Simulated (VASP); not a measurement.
These are PBE GGA, VASP's PBE PAW potentials (set 64) (plane waves; VASP) values and carry that method's errors.

VASP ran on this input.

**POSCAR**
```
ZrN
1
    0.0000000000     2.3358000000     2.3358000000
    2.3358000000     0.0000000000     2.3358000000
    2.3358000000     2.3358000000     0.0000000000
Zr N
1 1
Direct
  0.0000000000   0.0000000000   0.0000000000
  0.5000000000   0.5000000000   0.5000000000
```

INCAR:
```
ALGO = Normal
EDIFF = 1E-6
ENCUT = 520
GGA = PE
ISIF = 2
ISMEAR = 1
LASPH = T
LCHARG = F
LMAXMIX = 4
LREAL = F
LWAVE = F
NELM = 100
PREC = Accurate
SIGMA = 0.1
SYSTEM = ZrN
```

### KPOINTS
```
Automatic mesh
0
Gamma
10 10 10
0 0 0
```

POTCAR, in this order: Zr_sv N (PBE.64 set). Program: vasp_std.

What does the run give for the energy per atom (σ→0), pressure, band gap (on the k-mesh)?

```json
{
  "energy per atom (σ→0)": "-10.162 eV/atom",
  "band gap (on the k-mesh)": "none (metal, semimetal or under 0.01 eV)",
  "pressure": "-10.91 GPa"
}
```

**OSZICAR**
```
...
DAV:   7    -0.203504506171E+02    0.10481E+00   -0.13026E+00  1452   0.887E+00    0.559E+00
DAV:   8    -0.203321442215E+02    0.18306E-01   -0.26062E-01  1288   0.450E+00    0.102E+00
DAV:   9    -0.203249309969E+02    0.72132E-02   -0.70431E-02  1460   0.169E+00    0.465E-01
DAV:  10    -0.203243157841E+02    0.61521E-03   -0.57585E-03  1304   0.795E-01    0.208E-01
DAV:  11    -0.203243007585E+02    0.15026E-04   -0.39735E-04  1336   0.227E-01    0.311E-02
DAV:  12    -0.203242974302E+02    0.33284E-05   -0.12026E-05  1580   0.319E-02    0.107E-02
DAV:  13    -0.203242972181E+02    0.21210E-06   -0.13940E-06   920   0.103E-02
   1 F= -.20324297E+02 E0= -.20323995E+02  d E =-.907570E-03
```

The compound is ZrN in the rock salt structure. The cell was not relaxed at this level. The electron count is odd and the run is not spin-polarised, which forces a metal.
